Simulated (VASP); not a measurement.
# Si (P1) in VASP: single point with PBEsol

Aim: the single point of Si with PBEsol.

Program: VASP 6.6.1. These are calculated values, not measurements. Logs are shortened: lines on timing, memory, paths and dates and some standing lists are left out, and cuts for length are marked.

## (1) The cell of the first run

The typed cell holds 16 atoms: a = 7.664 Å, b = 7.664 Å, c = 6.341 Å, α = 90.00°, β = 90.00°, γ = 120.00°.

## (2) Single point, PBEsol

File INCAR:

```
PREC = Accurate
ENCUT = 520
EDIFF = 1E-6
ISMEAR = -1
SIGMA = 0.052
LREAL = Auto
LASPH = T
NELM = 100
ALGO = Normal
ISIF = 2
LWAVE = F
LCHARG = T
GGA = PS
LELF = T
LVHAR = T
NBANDS = 46
```

File KPOINTS:

```
regular mesh
0
Gamma
  3 3 2
```

File POSCAR:

```
Si
1.0
    7.6642590827      0.0000000000      0.0000000000
   -3.8321295414      6.6374430668      0.0000000000
    0.0000000000      0.0000000000      6.3412168871
Si
16
Direct
    0.1741196417      0.3369163362      0.0120976780
    0.3141086536      0.1629992136      0.4975265877
    0.1436592658      0.3222054003      0.3694554281
    0.3333846380      0.1654488014      0.8719471512
    0.1701167739      0.8270761715      0.0092182622
    0.3266187435      0.6578552849      0.4942989738
    0.1705531464      0.8319221641      0.3688855060
    0.3334153509      0.6688961329      0.8590830588
    0.6943145681      0.3561499475     -0.0013194628
    0.8251226319      0.1608645060      0.5145496611
    0.6681909572      0.3322603264      0.4016804732
    0.8422615456      0.1699928705      0.8740257743
    0.6680124646      0.8329605157     -0.0050271108
    0.8476107198      0.6816560164      0.4962178484
    0.6477245602      0.8136089373      0.3647806156
    0.8407863309      0.6791874453      0.8725795220
```

Potentials or basis: VASP PAW PBE potentials, release 64 (Si).

Launch:

```bash
> cat potpaw_PBE.64/Si/POTCAR > POTCAR
> mpirun -np 1 vasp_std > vasp.out
```

OUTCAR:

```text
PREC = Accurate
   ENCUT = 520
   EDIFF = 1E-6
   ISMEAR = -1
   LREAL = Auto
   LASPH = T
   NELM = 100
   ISIF = 2
   GGA = PS

 ion  position               nearest neighbor table
   1  0.174  0.337  0.012-   3 2.28   4 2.37  12 2.37   8 2.41
   2  0.314  0.163  0.498-   3 2.33   7 2.35   4 2.38  11 2.43
   3  0.144  0.322  0.369-   1 2.28  10 2.31   2 2.33   6 2.37
   4  0.333  0.165  0.872-   1 2.37   2 2.38   5 2.41   9 2.53
   5  0.170  0.827  0.009-   7 2.28   8 2.34  16 2.35   4 2.41
   6  0.327  0.658  0.494-  15 2.28   8 2.31   7 2.33   3 2.37
[... 8 lines left out ...]
  15  0.648  0.814  0.365-   6 2.28  13 2.35  14 2.37  10 2.49
  16  0.841  0.679  0.873-   9 2.29  13 2.30   5 2.35  14 2.39

  LATTYP: Found a hexagonal cell.
 ALAT       =     7.6642590827
 C/A-ratio  =     0.8273750690

  Lattice vectors:

 A1 = (   7.6642590827,   0.0000000000,   0.0000000000)
 A2 = (  -3.8321295414,   6.6374430668,   0.0000000000)
 A3 = (   0.0000000000,   0.0000000000,   6.3412168871)

Analysis of symmetry for initial positions (statically):
=====================================================================
 Subroutine PRICEL returns:
 Original cell was already a primitive cell.

 Routine SETGRP: Setting up the symmetry group for a
 hexagonal supercell.

 Subroutine GETGRP returns: Found  1 space group operations
 (whereof  1 operations were pure point group operations)
 out of a pool of 24 trial point group operations.

The static configuration has the point symmetry C_1 .

Analysis of symmetry for dynamics (positions and initial velocities):
=====================================================================
 Subroutine PRICEL returns:
 Original cell was already a primitive cell.

 Routine SETGRP: Setting up the symmetry group for a
 hexagonal supercell.

 Subroutine GETGRP returns: Found  1 space group operations
 (whereof  1 operations were pure point group operations)
 out of a pool of 24 trial point group operations.

The dynamic configuration has the point symmetry C_1 .

 Subroutine INISYM returns: Found  1 space group operations
 (whereof  1 operations are pure point group operations),
 and found     1 'primitive' translations

----------------------------------------------------------------------------------------

                                     Primitive cell

  volume of cell :     322.5846

  direct lattice vectors                    reciprocal lattice vectors
     7.664259083  0.000000000  0.000000000     0.130475756  0.075330213  0.000000000
    -3.832129541  6.637443067  0.000000000     0.000000000  0.150660426  0.000000000
     0.000000000  0.000000000  6.341216887     0.000000000  0.000000000  0.157698438

  length of vectors
     7.664259083  7.664259083  6.341216887     0.150660426  0.150660426  0.157698438

  position of ions in fractional coordinates (direct lattice)
     0.174119642  0.336916336  0.012097678
     0.314108654  0.162999214  0.497526588
     0.143659266  0.322205400  0.369455428
     0.333384638  0.165448801  0.871947151
     0.170116774  0.827076172  0.009218262
     0.326618743  0.657855285  0.494298974
[... 8 lines left out ...]
     0.647724560  0.813608937  0.364780616
     0.840786331  0.679187445  0.872579522

  ion indices of the primitive-cell ions
   primitive index   ion index
                 1           1
                 2           2
                 3           3
                 4           4
                 5           5
                 6           6
[... 8 lines left out ...]
                15          15
                16          16

----------------------------------------------------------------------------------------

 KPOINTS: regular mesh

Automatic generation of k-mesh.
 Grid dimensions read from file:
 generate k-points for:    3    3    2

 Generating k-lattice:

  Cartesian coordinates                     Fractional coordinates (reciprocal lattice)
     0.043491919  0.025110071  0.000000000     0.333333333 -0.000000000  0.000000000
     0.000000000  0.050220142  0.000000000     0.000000000  0.333333333  0.000000000
     0.000000000  0.000000000  0.078849219     0.000000000  0.000000000  0.500000000

  Length of vectors
     0.050220142  0.050220142  0.078849219

  Shift w.r.t. Gamma in fractional coordinates (k-lattice)
     0.000000000  0.000000000  0.000000000

 Subroutine IBZKPT returns following result:
 ===========================================

 Found     10 irreducible k-points:

 Following reciprocal coordinates:
            Coordinates               Weight
  0.000000  0.000000  0.000000      1.000000
  0.333333  0.000000  0.000000      2.000000
  0.000000  0.333333  0.000000      2.000000
 -0.333333  0.333333  0.000000      2.000000
  0.333333  0.333333  0.000000      2.000000
  0.000000  0.000000  0.500000      1.000000
  0.333333  0.000000  0.500000      2.000000
  0.000000  0.333333  0.500000      2.000000
 -0.333333  0.333333  0.500000      2.000000
  0.333333  0.333333  0.500000      2.000000
   k-points           NKPTS =     10   k-points in BZ     NKDIM =     10   number of bands    NBANDS=     46
   number of dos      NEDOS =    301   number of ions     NIONS =     16
   total plane-waves  NPLWV = 172800
   dimension x,y,z NGX =    60 NGY =   60 NGZ =   48
   dimension x,y,z NGXF=   120 NGYF=  120 NGZF=   96
   ions per type =              16
   NGX,Y,Z   is equivalent  to a cutoff of  13.01, 13.01, 12.58 a.u.
   NGXF,Y,Z  is equivalent  to a cutoff of  26.03, 26.03, 25.17 a.u.
 SYSTEM =  unknown system
   PREC   = accura    normal or accurate (medium, high low for compatibility)
   ISTART =      0    job   : 0-new  1-cont  2-samecut
   ICHARG =      2    charge: 1-file 2-atom 10-const
   ISPIN  =      1    spin polarized calculation?
   LNONCOLLINEAR =      F non collinear calculations
   LSORBIT =      F    spin-orbit coupling
   LASPH  =      T    aspherical Exc in radial PAW
   ENCUT  =  520.0 eV  38.22 Ry    6.18 a.u.  14.25 14.25 11.79*2*pi/ulx,y,z
   NELM   =    100;   NELMIN=  2; NELMDL= -5     # of ELM steps
   EDIFF  = 0.1E-05   stopping-criterion for ELM
   LREAL  =      T    real-space projection
   EDIFFG = 0.1E-04   stopping-criterion for IOM
   NSW    =      0    number of steps for IOM
   IBRION =     -1    ionic relax: 0-MD 1-quasi-New 2-CG
   NFREE  =      0    steps in history (QN), initial steepest desc. (CG)
   ISIF   =      2    stress and relaxation
   ISYM   =      2    0-nonsym 1-usesym 2-fastsym
   POTIM  = 0.5000    time-step for ionic-motion
   TEBEG  =    0.0;   TEEND  =   0.0 temperature during run
   PSTRESS=    0.0 pullay stress
   NELECT =      64.0000    total number of electrons
   NUPDOWN=      -1.0000    fix difference up-down
   EMIN   =  10.00;   EMAX   =-10.00  energy-range for DOS
   EFERMI =   0.00;   METHOD = LEGACY
   ISMEAR =    -1;   SIGMA  =   0.05  broadening in eV -4-tet -1-fermi 0-gaus
   EFERMI_NEDOS =   21; number of points for ismear=-14 and -15
   IALGO  =     38    algorithm
   IMIX   =      4    mixing-type and parameters
     AMIX     =   0.40;   BMIX     =  1.00
     AMIX_MAG =   1.60;   BMIX_MAG =  1.00
  volume/ion in A,a.u.               =      20.16       136.06
  Fermi-wavevector in a.u.,A,eV,Ry     =   0.954817  1.804343 12.404107  0.911676
  Thomas-Fermi vector in A             =   2.083599
   LORBIT       =      0    0 simple, 1 ext, 2 COOP (PROOUT), +10 PAW based schemes
   GGA     = PS    functional components
   LHFCALC =     F    Hartree Fock is set to
   AEXX    =    0.0000 exact exchange contribution
   IVDW    =     0    specifies the selected vdW correction
   LEPSILON=     F    determine dielectric tensor
   LRPA    =     F    only Hartree local field effects (RPA)
 non-spin polarized calculation
  energy-cutoff  :      520.00
  volume of cell :      322.58
 maximum number of plane-waves:      8753
 NGX is ok and might be reduce to    60
   NGX = 29   NGY = 29   NGZ = 23

 number of electron      64.0000000 magnetization

 Free energy of the ion-electron system (eV)
  ---------------------------------------------------
  ext. energy  EPLUGINS =         0.00000000
  ---------------------------------------------------
  free energy    TOTEN  =       -90.99957065 eV

  energy without entropy =      -90.98983484  energy(sigma->0) =      -90.99470275

 E-fermi :   6.1698     XC(G=0):  -9.5271

 val. band max:        6.1532589899   @ k =   0.0000   0.0000   0.0000
 cond. band min:       6.2015331637   @ k =   0.0000   0.0000   0.0000
 fundamental gap:      0.0482741738
 Fermi energy:         6.1698018487

 k-point     1 :       0.0000    0.0000    0.0000
  band No.  band energies     occupation
      1      -6.2768      2.00000
      2      -4.2404      2.00000
      3      -4.1288      2.00000
      4      -3.9513      2.00000
      5      -3.8571      2.00000
      6      -2.6491      2.00000
[... 36 lines left out ...]
     43       8.5683      0.00000
     44       8.6955      0.00000

 k-point     2 :       0.3333    0.0000    0.0000
  band No.  band energies     occupation
      1      -5.9655      2.00000
      2      -5.0359      2.00000
      3      -4.3400      2.00000
      4      -4.0451      2.00000
      5      -3.5919      2.00000
      6      -2.6554      2.00000
[... 36 lines left out ...]
     43       9.1238      0.00000
     44       9.2128      0.00000

 k-point     3 :       0.0000    0.3333    0.0000
  band No.  band energies     occupation
      1      -5.9662      2.00000
      2      -5.0544      2.00000
      3      -4.2403      2.00000
      4      -4.1223      2.00000
      5      -3.5834      2.00000
      6      -2.6407      2.00000
[... 318 lines left out ...]
     43       8.8251      0.00000
     44       9.0215      0.00000

 k-point    10 :       0.3333    0.3333    0.5000
  band No.  band energies     occupation
      1      -4.8017      2.00000
      2      -4.6565      2.00000
      3      -4.6068      2.00000
      4      -4.5532      2.00000
      5      -4.4109      2.00000
      6      -4.1975      2.00000
[... 36 lines left out ...]
     43       9.2308      0.00000
     44       9.2866      0.00000
 [bands above 44 left out]

------------------------ aborting loop because EDIFF is reached ----------------------------------------

  FORCE on cell =-STRESS in cart. coord.  units (eV):
  Direction    XX          YY          ZZ          XY          YZ          ZX
  --------------------------------------------------------------------------------------
  -------------------------------------------------------------------------------------
  Total        0.3870213     -2.7927799      1.5484455     -1.0009685     -1.2826890     -1.1759891
  in kB        1.9222143    -13.8708701      7.6906478     -4.9714994     -6.3707175     -5.8407723
  external PRESSURE =      -1.4193360 kB  Pullay stress =       0.0000000 kB

 VOLUME and BASIS-vectors are now :
 -----------------------------------------------------------------------------
  energy-cutoff  :      520.00
  volume of cell :      322.58
      direct lattice vectors                 reciprocal lattice vectors
     7.664259083  0.000000000  0.000000000     0.130475756  0.075330213  0.000000000
    -3.832129541  6.637443067  0.000000000     0.000000000  0.150660426  0.000000000
     0.000000000  0.000000000  6.341216887     0.000000000  0.000000000  0.157698438

 POSITION                                       TOTAL-FORCE (eV/Angst)
 -----------------------------------------------------------------------------------
      0.04339      2.23626      0.07671         0.049141     -0.022375     -1.480428
      1.78278      1.08190      3.15492         0.865512      0.310571      0.066712
     -0.13369      2.13862      2.34280         0.327297      0.377913      0.712233
      1.92113      1.09816      5.52921         0.694007      0.258004      0.714902
     -1.86564      5.48967      0.05845        -0.243857      0.726444     -1.182391
     -0.01770      4.36648      3.13446        -0.379572     -0.466353     -0.073124
[... 8 lines left out ...]
      1.84647      5.40028      2.31315         0.797317      1.161106      0.371849
      3.84127      4.50807      5.53322         0.440897      0.219728     -0.251751
 -----------------------------------------------------------------------------------
    total drift:                               -0.004854      0.006625     -0.010077

  FREE ENERGIE OF THE ION-ELECTRON SYSTEM (eV)
  ---------------------------------------------------
  free  energy   TOTEN  =       -90.9995706484 eV

  energy  without entropy=      -90.9898348430  energy(sigma->0) =      -90.99470275
```

Wall time 97 s (1 thread of Intel Xeon 6975P-C (Granite Rapids), shared host); peak memory 0.41 GiB.

What came out:

```yaml
Free_energy: -90.9996 eV
Pressure: -0.1 GPa
Largest_force: 1.870 eV/Å
Band_gap_on_the_k_mesh: 0.05 eV, direct
```

Forces in eV/Å, atoms in the order of the input:
```
Si   0.049 -0.022 -1.480
Si   0.866  0.311  0.067
Si   0.327  0.378  0.712
Si   0.694  0.258  0.715
Si  -0.244  0.726 -1.182
Si  -0.380 -0.466 -0.073
Si   0.190  0.351  0.517
Si   0.352 -0.380  0.975
Si  -0.974 -1.468  0.629
Si  -0.137 -1.098 -1.004
Si  -0.826  0.509 -1.179
Si   0.093  0.178  1.014
Si  -0.590  0.290 -0.079
Si  -0.660 -0.948  0.250
Si   0.797  1.161  0.372
Si   0.441  0.220 -0.252
```

Caveat: the k points lie up to 0.50 Å⁻¹ apart; the PAW data sets were made with another functional, which shifts forces and pressure a little. A k mesh can miss the band edges.
